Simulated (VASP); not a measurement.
## The low-index faces of Li

Which face of Li is cheapest, and which holds its electrons hardest?

Calculated with VASP 6.6.1; PBEsol; plane waves and PAW (Li).

## 1. The starting structure

It takes space group Im-3m (No. 229, cubic). Conventional cell: a = 3.490 Å, b = 3.490 Å, c = 3.490 Å, α = 90.00°, β = 90.00°, γ = 90.00°. Nearest to Li lie 8 Li at 3.02 Å.

Coordinates:

```xyz
1
Lattice="-1.7450 1.7450 1.7450 1.7450 -1.7450 1.7450 1.7450 1.7450 -1.7450" Properties=species:S:1:pos:R:3 pbc="T T T"
Li    0.0000    0.0000    0.0000
```

## 2. The bulk reference, job relaxation, k-mesh 15×15×15

The bulk crystal is relaxed first, so that the slabs are cut at this functional's lattice.

Contents of INCAR:

```
SYSTEM = Li
PREC = Accurate
ENCUT = 420
EDIFF = 1E-06
NELM = 120
ISMEAR = 1
SIGMA = 0.15
LREAL = .FALSE.
ALGO = Normal
GGA = PS
NBANDS = 6
LORBIT = 11
LWAVE = .FALSE.
LCHARG = .FALSE.
KPAR = 4
IBRION = 2
NSW = 30
ISIF = 3
EDIFFG = -0.01
POTIM = 0.4
```

Contents of POSCAR:

```
Li
1.0
   -1.7450000000      1.7450000000      1.7450000000
    1.7450000000     -1.7450000000      1.7450000000
    1.7450000000      1.7450000000     -1.7450000000
Li
1
Direct
    0.0000000000      0.0000000000      0.0000000000
```

Contents of KPOINTS:

```
Automatic mesh
0
Gamma
15 15 15
0 0 0
```

Potentials, in the order of the species: Li (PBE family, release 64).

Command:

```
$ mpirun -np 4 vasp_std
```

Then come: the bulk reference, job self-consistent run, k-mesh 19×19×19; surface relaxation, 7 atoms, face Li(110); potential and states of the slab, 7 atoms, face Li(110); relaxing the slab, 9 atoms, face Li(100); vacuum level and density of states, 9 atoms, face Li(100); surface relaxation, 11 atoms, face Li(111); potential and states of the slab, 11 atoms, face Li(111); the faces side by side.

Q: Predict the Li(110) and Li(100).

The cheapest face is Li(100) at 0.48 J/m², against 0.53 for Li(110) and 0.56 for Li(111). The work functions are 3.21 eV for Li(110), 3.03 eV for Li(100) and 2.73 eV for Li(111). The densest face has the highest work function, as the smoothing of the electron density over an open face lowers the surface dipole. The densest face is not the cheapest here. The top spacing changes by -3.8 % on Li(110), +4.1 % on Li(100) and +22.9 % on Li(111). One thickness was run for each face, and bulk and slab meshes don't match, which leaves some hundredths of a J/m². The cells are 1 × 1 and can't reconstruct.

| Quantity | Value |
| --- | --- |
| Li(110) | 0.53 J/m², 3.21 eV |
| Li(100) | 0.48 J/m², 3.03 eV |
| Li(111) | 0.56 J/m², 2.73 eV |

Wall times in the study that this comes from, which may hold more runs than are used here (VASP, PBEsol, Li), all on 4 MPI ranks of AMD EPYC 7R43 (Zen 3), shared host:

| run | atoms | k-mesh | cutoff | wall time |
| --- | --- | --- | --- | --- |
| cell relaxation | 1 | 15×15×15 | 420 eV | 4.6 s |
| SCF | 1 | 19×19×19 | 320 eV | 2.4 s |
| relaxation of atoms | 7 | 12×12×1 | 320 eV | 28 s |
| SCF | 7 | 12×12×1 | 320 eV | 16 s |
| relaxation of atoms | 9 | 9×9×1 | 320 eV | 14 s |
| SCF | 9 | 9×9×1 | 320 eV | 10 s |
| relaxation of atoms | 11 | 9×9×1 | 320 eV | 41 s |
| SCF | 11 | 9×9×1 | 320 eV | 19 s |

[Lines on the potential files, build, host, timing and source positions are cut from VASP's logs without a mark.]

[Logs are printed without paths, hosts, clocks, repeated set-up lines and the standing remarks that a program may print on its own settings, such as how far it seeks lower states.]

[Hosts, paths, dates, database ids (printed as entryN), source tags and the programs' standing remarks are cut or masked in the printed files.]

[Runs that stopped without an error message from VASP are left out.]

[In band tables of VASP the shares of atoms and orbitals are scaled to a sum of 1 inside the atoms' spheres.]
